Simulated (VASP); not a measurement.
# Cd: surface energy and work function by face, part 2 of 4

Which face of Cd is cheapest, and which holds its electrons hardest?

VASP 6.6.1; PBEsol; plane waves and PAW (Cd).

So far. Step 3 (The bulk reference, job self-consistent run, k-mesh …): The run ends at a pressure of 0.48 GPa.

## (4) Relaxing the slab, 8 atoms, face Cd(0001)

System of this step: Cd(0001). The cell holds 8 atoms: 8 Cd. Its edges and angles: a = 2.938 Å, b = 2.938 Å, c = 34.657 Å, α = 90.0°, β = 90.0°, γ = 60.0°. It derives from Cd. 8 layers of hcp Cd, cut at this functional's lattice. Vacuum lies along c.

All atoms relax at the fixed cell.

INCAR reads:

```
SYSTEM = Cd
PREC = Normal
ENCUT = 320
EDIFF = 1E-05
NELM = 120
ISMEAR = 1
SIGMA = 0.15
LREAL = .FALSE.
ALGO = Fast
GGA = PS
NBANDS = 59
LORBIT = 11
LWAVE = .FALSE.
LCHARG = .FALSE.
KPAR = 4
IBRION = 2
NSW = 40
ISIF = 2
EDIFFG = -0.03
POTIM = 0.4
MAXMIX = 40
```

POSCAR reads:

```
Cd
1.0
    2.9375256713      0.0000000000      0.0000000000
    1.4687628356      2.5439718556      0.0000000000
    0.0000000000      0.0000000000     34.6570853140
Cd
8
Direct
    0.6666666700      0.6666666700      0.2164059700
    0.0000000000      0.0000000000      0.2974328300
    0.6666666700      0.6666666700      0.3784597000
    0.0000000000      0.0000000000      0.4594865700
    0.6666666700      0.6666666700      0.5405134300
    0.0000000000      0.0000000000      0.6215403000
    0.6666666700      0.6666666700      0.7025671700
    0.0000000000      0.0000000000      0.7835940300
```

KPOINTS reads:

```
Automatic mesh
0
Gamma
12 12 1
0 0 0
```

The projector-augmented-wave data sets are Cd (PBE family, release 64).

Run with:

```
$ mpirun -np 4 vasp_std
```

The program printed:

```text
[banner, memory and clock lines left out]
running    4 mpi-ranks, on    1 nodes
 distrk:  each k-point on    1 cores,    4 groups
 distr:  one band on    1 cores,    1 groups

 POSCAR found type information on POSCAR Cd
 POSCAR found :  1 types and       8 ions
 [... a notice as in an earlier step ...]

 LDA part: xc-table for (Slater+PW92), standard interpolation
 POSCAR, INCAR and KPOINTS ok, starting setup
 FFT: planning ... GRIDC
 FFT: planning ... GRID_SOFT
 FFT: planning ... GRID
 WAVECAR not read
 entering main loop
       N       E                     dE             d eps       ncg     rms          rms(c)
DAV:   1     0.567957042212E+03    0.56796E+03   -0.39102E+04  2418   0.106E+03
DAV:   2     0.766266252169E+01   -0.56029E+03   -0.54686E+03  2370   0.342E+02
DAV:   3    -0.995805627950E+01   -0.17621E+02   -0.17495E+02  2490   0.685E+01
DAV:   4    -0.100556698922E+02   -0.97614E-01   -0.97436E-01  2437   0.432E+00
DAV:   5    -0.100570749445E+02   -0.14051E-02   -0.14047E-02  2519   0.434E-01    0.955E+00
RMM:   6    -0.942403878323E+01    0.63304E+00   -0.17852E+00  2242   0.736E+00    0.778E+00
RMM:   7    -0.949255593381E+01   -0.68517E-01   -0.27468E-01  2244   0.185E+00    0.395E+00
RMM:   8    -0.104870912624E+02   -0.99454E+00   -0.43306E-01  2269   0.211E+00    0.465E+00
RMM:   9    -0.937886234101E+01    0.11082E+01   -0.26160E-01  2259   0.169E+00    0.804E-01
RMM:  10    -0.934667458078E+01    0.32188E-01   -0.78843E-03  2244   0.370E-01    0.350E-01
RMM:  11    -0.933989907170E+01    0.67755E-02   -0.74354E-04  2251   0.968E-02    0.212E-01
RMM:  12    -0.933760632761E+01    0.22927E-02   -0.53973E-04  2246   0.704E-02    0.806E-02
RMM:  13    -0.933718541965E+01    0.42091E-03   -0.26905E-04  2219   0.493E-02    0.166E-02
RMM:  14    -0.933718051168E+01    0.49080E-05   -0.23611E-05  1470   0.168E-02
   1 F= -.93371805E+01 E0= -.93368005E+01  d E =-.933718E+01
 curvature:   0.00 expect dE= 0.000E+00 dE for cont linesearch  0.000E+00
 trial: gam= 0.00000 g(F)=  0.110E-03 g(S)=  0.000E+00 ort = 0.000E+00 (trialstep = 0.100E+01)
 search vector abs. value=  0.110E-03
 reached required accuracy - stopping structural energy minimisation
```

Wall time 13 s (4 MPI ranks of AMD EPYC 9R45, shared host); peak memory 0.83 GiB.

OUTCAR, selected parts (step 4):

```text
  LATTYP: Found a hexagonal cell.
 ALAT       =     2.9375256713
 C/A-ratio  =    11.7980535976

 Subroutine GETGRP returns: Found 12 space group operations
 (whereof  6 operations were pure point group operations)

The static configuration has the point symmetry C_3v.
 The point group associated with its full space group is D_3d.

 Found     19 irreducible k-points:

   k-points           NKPTS =     19   k-points in BZ     NKDIM =     19   number of bands    NBANDS=     59

   dimension x,y,z NGX =    14 NGY =   14 NGZ =  160
   dimension x,y,z NGXF=    28 NGYF=   28 NGZF=  320

   ENCUT  =  320.0 eV  23.52 Ry    4.85 a.u.   4.28  4.28 50.55*2*pi/ulx,y,z

   NELECT =      96.0000    total number of electrons

 E-fermi :   0.6346

 k-point     1 :       0.0000    0.0000    0.0000
  band No.  band energies     occupation
    ...
     46      -5.5599      2.00000
     47      -4.5290      2.00000
     48      -3.3651      2.00000
     49      -2.1483      2.00000
     50      -0.7543      2.00000
     51       0.7022      0.31619
     52       2.1874     -0.00000
     53       3.4994     -0.00000
     54       4.3323      0.00000
     55       4.4546      0.00000
    ...

 k-point     2 :       0.0833    0.0000    0.0000
  band No.  band energies     occupation
    ...
     46      -5.3673      2.00000
     47      -4.3484      2.00000
     48      -3.2266      2.00000
     49      -1.8950      2.00000
     50      -0.5521      2.00000
     51       0.8876     -0.03830
     52       2.3616     -0.00000
     53       3.6639      0.00000
     54       4.4971      0.00000
     55       4.6214      0.00000
    ...

  Total       -0.2222517     -0.2222517     -0.1114468      0.0000000      0.0000000     -0.0000000
  in kB       -1.3748956     -1.3748956     -0.6894330      0.0000000      0.0000000     -0.0000000
  external PRESSURE =      -1.1464080 kB  Pullay stress =       0.0000000 kB

  energy-cutoff  :      320.00
  volume of cell :      258.99
      direct lattice vectors                 reciprocal lattice vectors
     2.937525671  0.000000000  0.000000000     0.340422557 -0.196543055  0.000000000
     1.468762836  2.543971856  0.000000000     0.000000000  0.393086110  0.000000000
     0.000000000  0.000000000 34.657085314     0.000000000  0.000000000  0.028854129

 POSITION                                       TOTAL-FORCE (eV/Angst)
 -----------------------------------------------------------------------------------
      2.93753      1.69598      7.50000        -0.000000     -0.000000      0.016616
      0.00000      0.00000     10.30815         0.000000      0.000000     -0.001864
      2.93753      1.69598     13.11631        -0.000000     -0.000000     -0.029148
      0.00000      0.00000     15.92447        -0.000000     -0.000000     -0.017385
      2.93753      1.69598     18.73262         0.000000      0.000000      0.017385
      0.00000      0.00000     21.54078         0.000000     -0.000000      0.029148
      2.93753      1.69598     24.34893        -0.000000     -0.000000      0.001864
      0.00000      0.00000     27.15709        -0.000000     -0.000000     -0.016616
 -----------------------------------------------------------------------------------
    total drift:                               -0.000014     -0.000008     -0.001213

  FREE ENERGIE OF THE ION-ELECTRON SYSTEM (eV)
  ---------------------------------------------------
  free  energy   TOTEN  =        -9.3371805117 eV

  energy  without entropy=       -9.3360405116  energy(sigma->0) =       -9.33680051

 total charge
# of ion       s       p       d       tot
------------------------------------------
    1        0.537   0.305   9.454  10.296
    2        0.529   0.331   9.452  10.313
    3        0.525   0.333   9.454  10.312
    4        0.529   0.328   9.456  10.312
    5        0.529   0.328   9.456  10.312
    6        0.525   0.333   9.454  10.312
    7        0.529   0.331   9.452  10.313
    8        0.537   0.305   9.454  10.296
--------------------------------------------------
tot          4.240   2.593  75.633  82.466

[... 1 part as in an earlier step ...]

[... 7 further parts left out ...]
```

CONTCAR:

```
Cd
   1.00000000000000
     2.9375256713000000    0.0000000000000000    0.0000000000000000
     1.4687628356000000    2.5439718556000002    0.0000000000000000
     0.0000000000000000    0.0000000000000000   34.6570853139999997
  Cd
     8
Direct
     0.6666666699999979    0.6666666699999979    0.2164059699999967
     0.0000000000000000    0.0000000000000000    0.2974328299999982
     0.6666666699999979    0.6666666699999979    0.3784597000000005
     0.0000000000000000    0.0000000000000000    0.4594865700000028
     0.6666666699999979    0.6666666699999979    0.5405134299999972
     0.0000000000000000    0.0000000000000000    0.6215402999999995
     0.6666666699999979    0.6666666699999979    0.7025671700000018
     0.0000000000000000    0.0000000000000000    0.7835940300000033
```

The run keeps the 12 symmetry operations of its start, so it cannot find a distortion of lower symmetry.

Hardly anything moved in the relaxation; the energy changed by under 0.2 meV an atom.

Numbers from this step:

```
electronic cycles       : 14
electrons               : 96
free energy (TOTEN)     : -9.337 eV
energy at zero smearing : -9.337 eV
Fermi energy            : 0.6346 eV
```

The start already met the threshold, so nothing moved, which says little where the restoring forces are soft.

## (5) Vacuum level and density of states, 8 atoms, face Cd(0001)

A static run writes the electrostatic potential without exchange and correlation (LVHAR), which is flat in the vacuum and gives the level to count from. The dipole correction cancels the field that unlike faces would set up across the vacuum.

INCAR reads:

```
SYSTEM = Cd
PREC = Normal
ENCUT = 320
EDIFF = 1E-06
NELM = 120
ISMEAR = 1
SIGMA = 0.15
LREAL = .FALSE.
ALGO = Fast
GGA = PS
NBANDS = 59
LORBIT = 11
LWAVE = .FALSE.
LCHARG = .TRUE.
KPAR = 4
IDIPOL = 3
LDIPOL = .TRUE.
DIPOL = 0.5 0.5 0.5
LVHAR = .TRUE.
LVACPOTAV = .TRUE.
NEDOS = 1500
```

POSCAR is that of step 4.

KPOINTS is that of step 4.

Run with:

```
$ mpirun -np 4 vasp_std
```

The program printed:

```text
[... set-up lines as in an earlier step ...]
 entering main loop
       N       E                     dE             d eps       ncg     rms          rms(c)
[... 1 cycle as in an earlier step ...]
DAV:   2     0.766266252152E+01   -0.56029E+03   -0.54686E+03  2370   0.342E+02
DAV:   3    -0.995805627936E+01   -0.17621E+02   -0.17495E+02  2490   0.685E+01
DAV:   4    -0.100556698924E+02   -0.97614E-01   -0.97436E-01  2437   0.432E+00
[... 1 cycle as in an earlier step ...]
RMM:   6    -0.942403877142E+01    0.63304E+00   -0.17852E+00  2402   0.736E+00    0.778E+00
RMM:   7    -0.949255644870E+01   -0.68518E-01   -0.27448E-01  2492   0.185E+00    0.395E+00
RMM:   8    -0.104869893219E+02   -0.99443E+00   -0.44088E-01  2660   0.211E+00    0.465E+00
RMM:   9    -0.937867695449E+01    0.11083E+01   -0.26495E-01  2594   0.168E+00    0.803E-01
RMM:  10    -0.934676527272E+01    0.31912E-01   -0.81482E-03  2463   0.373E-01    0.352E-01
RMM:  11    -0.933993199139E+01    0.68333E-02   -0.87383E-04  2504   0.978E-02    0.213E-01
RMM:  12    -0.933764024965E+01    0.22917E-02   -0.56168E-04  2526   0.694E-02    0.841E-02
RMM:  13    -0.933718650618E+01    0.45374E-03   -0.30148E-04  2575   0.515E-02    0.168E-02
RMM:  14    -0.933718021181E+01    0.62944E-05   -0.22235E-05  2468   0.166E-02    0.769E-03
RMM:  15    -0.933718614403E+01   -0.59322E-05   -0.54436E-06  1836   0.772E-03    0.366E-03
RMM:  16    -0.933719159505E+01   -0.54510E-05   -0.13394E-06  1668   0.312E-03    0.250E-03
RMM:  17    -0.933720325044E+01   -0.11655E-04   -0.28144E-06  1745   0.388E-03    0.167E-03
RMM:  18    -0.933720766009E+01   -0.44096E-05   -0.30462E-07  1409   0.161E-03    0.109E-03
RMM:  19    -0.933721395427E+01   -0.62942E-05   -0.64520E-07  1363   0.170E-03    0.895E-04
RMM:  20    -0.933721754171E+01   -0.35874E-05   -0.90373E-08  1025   0.109E-03    0.811E-04
RMM:  21    -0.933722034418E+01   -0.28025E-05   -0.55170E-08   864   0.892E-04    0.770E-04
RMM:  22    -0.933722164791E+01   -0.13037E-05   -0.12473E-08   558   0.721E-04    0.747E-04
RMM:  23    -0.933722257334E+01   -0.92543E-06   -0.16864E-08   530   0.770E-04
 -----------------------------------------------------------------------------
|                                                                             |
|           W    W    AA    RRRRR   N    N  II  N    N   GGGG   !!!           |
|           W    W   A  A   R    R  NN   N  II  NN   N  G    G  !!!           |
|           W    W  A    A  R    R  N N  N  II  N N  N  G       !!!           |
|           W WW W  AAAAAA  RRRRR   N  N N  II  N  N N  G  GGG   !            |
|           WW  WW  A    A  R   R   N   NN  II  N   NN  G    G                |
|           W    W  A    A  R    R  N    N  II  N    N   GGGG   !!!           |
|                                                                             |
|     Did not find any points to average over, which means that no vacuum     |
|     field-free region was found. Please increase the size of  your cell     |
|     in the dimension of the dipole correction to obtain accurate            |
|     workfunction values.                                                    |
|                                                                             |
 -----------------------------------------------------------------------------

   1 F= -.93372226E+01 E0= -.93368416E+01  d E =-.114282E-02
```

Elapsed: 21 s, on 4 MPI ranks; peak memory 0.85 GiB.

From OUTCAR (step 5):

```text
   NELECT =      96.0000    total number of electrons

 dipolmoment           0.000000      0.000000     -0.000051 electrons x Angstroem

 E-fermi :   0.6443

 k-point     1 :       0.0000    0.0000    0.0000
  band No.  band energies     occupation
    ...
     46      -5.5498      2.00000
     47      -4.5191      2.00000
     48      -3.3553      2.00000
     49      -2.1387      2.00000
     50      -0.7449      2.00000
     51       0.7115      0.31958
     52       2.1974     -0.00000
     53       3.5258     -0.00000
     54       4.3990      0.00000
     55       4.5228      0.00000
    ...

  Total       -0.2344057     -0.2344057     -0.1538628      0.0000000      0.0000000      0.0000000
  in kB       -1.4500826     -1.4500826     -0.9518272      0.0000000      0.0000000      0.0000000
  external PRESSURE =      -1.2839974 kB  Pullay stress =       0.0000000 kB

 POSITION                                       TOTAL-FORCE (eV/Angst)
 -----------------------------------------------------------------------------------
      2.93753      1.69598      7.50000         0.000000      0.000000      0.017574
      0.00000      0.00000     10.30815        -0.000000     -0.000000     -0.002421
      2.93753      1.69598     13.11631        -0.000000     -0.000000     -0.027564
      0.00000      0.00000     15.92447         0.000000     -0.000000     -0.017637
      2.93753      1.69598     18.73262        -0.000000     -0.000000      0.017637
      0.00000      0.00000     21.54078         0.000000      0.000000      0.027564
      2.93753      1.69598     24.34893         0.000000      0.000000      0.002421
      0.00000      0.00000     27.15709        -0.000000     -0.000000     -0.017574
 -----------------------------------------------------------------------------------
    total drift:                               -0.000014     -0.000008     -0.005099

  FREE ENERGIE OF THE ION-ELECTRON SYSTEM (eV)
  ---------------------------------------------------
  free  energy   TOTEN  =        -9.3372225733 eV

  energy  without entropy=       -9.3360797557  energy(sigma->0) =       -9.33684163

 vacuum level on the upper side and lower side of the slab         4.522         4.523

[... 9 parts as in an earlier step ...]

[... 8 further parts left out ...]
```

Numbers from this step:

| Property | Result |
| --- | --- |
| electronic cycles | 23 |
| Fermi energy | 0.6443 eV |
| dipole moment | 0, 0, -5.10e-5 e·Å |
| vacuum levels | 4.522, 4.523 eV |
| work functions of the upper and lower face | 3.878, 3.879 eV |

The planar average of the electrostatic potential oscillates, so the rows of the table below give means over windows of 2.82 Å about each position, cut where the curve ends. Its maxima inside the range that stand out by 2 % of the span (Å: eV): 8.9: 1.26, 11.7: 1.21, 14.5: 1.18, 17.3: 1.16, 20.1: 1.18, 23.0: 1.21, 25.8: 1.26. Its minima: 7.5: -6.75, 10.3: -7.00, 13.1: -7.04, 15.9: -7.12, 18.7: -7.12, 21.6: -7.04, 24.4: -7.00, 27.2: -6.75.

Zero at the Fermi level. Planar average of the electrostatic potential against height; means over each step:

| height (Å) | planar average of the electrostatic potential (eV) |
| --- | --- |
| 1.41 | 3.88 |
| 4.23 | 3.82 |
| 7.05 | -2.40 |
| 9.87 | -3.06 |
| 12.69 | -3.11 |
| 15.51 | -3.17 |
| 18.33 | -3.18 |
| 21.15 | -3.12 |
| 23.97 | -3.08 |
| 26.79 | -2.90 |
| 29.61 | 3.38 |
| 32.43 | 3.88 |

Density of states in the PAW spheres, an atom over height of the layer and energy from the Fermi level.

Ten even steps from '0' (0.043 states/eV) to '9' (0.262 states/eV), each cell a mean:
```
57899875
11222211
21100112
45433454
67488476
34533543
54766745
32233223
44333344
46555564
33544533
54344345
21122112
44333344
23433432
31233213
21111112
12211221
11333311
11011011
01100110
50011005
```
Columns: height of the layer (Å) from 7.5 to 27.2; rows upwards: energy from the Fermi level (eV) from -7.9 to 0.5.

Valence density in the ca plane at fractional y = 0.000, with atoms of Cd within 0.2 Å of it. It is the smooth field of the valence electrons, not physical close to the nuclei.

Ten steps, logarithmic in the rise over the least value, from '0' (0.0 e/Å³) to '9' (8.6 e/Å³), each cell a mean:
```
96421222221247998521122221125899731000000000
65311233221135776321223322124677521000000000
43212244322123443211234432112344311000000000
22112345432112222111245542112222210000000000
32112344432112332211234432112233210000000000
54211233321124564321233332123565421000000000
86321222221236887421122221125788631000000000
97421122211247998531122221136899741000000000
```
Columns run along c (16.0 Å, from fractional 0.47 to 0.93 of the cell), rows up along a (2.9 Å). Atoms in or near the plane, at fractional coordinates: Cd at (0.62, 0.00), Cd at (0.78, 0.00).

The map of layer states is cut here 0.5 eV above the Fermi level, so it leaves out the states above that.

The vacuum level lies 3.88 eV above the Fermi level at the upper face; both faces agree, as the slab has next to no dipole.

The program found no field-free point at its default tolerance, but its printed level agrees with the flat part of the planar average.

On this mesh the fine structure of the density of states is sampling noise, and high empty states may be cut by the number of bands.

(Continued in part 3 of 4.)

[Lines on the potential files, build, host, timing and source positions are cut from VASP's logs without a mark.]

[Logs are printed without paths, hosts, clocks, repeated set-up lines and the standing remarks that a program may print on its own settings, such as how far it seeks lower states.]

[Hosts, paths, dates, database ids (printed as entryN), source tags and the programs' standing remarks are cut or masked in the printed files.]

[Runs that stopped without an error message from VASP are left out.]

[In band tables of VASP the shares of atoms and orbitals are scaled to a sum of 1 inside the atoms' spheres.]
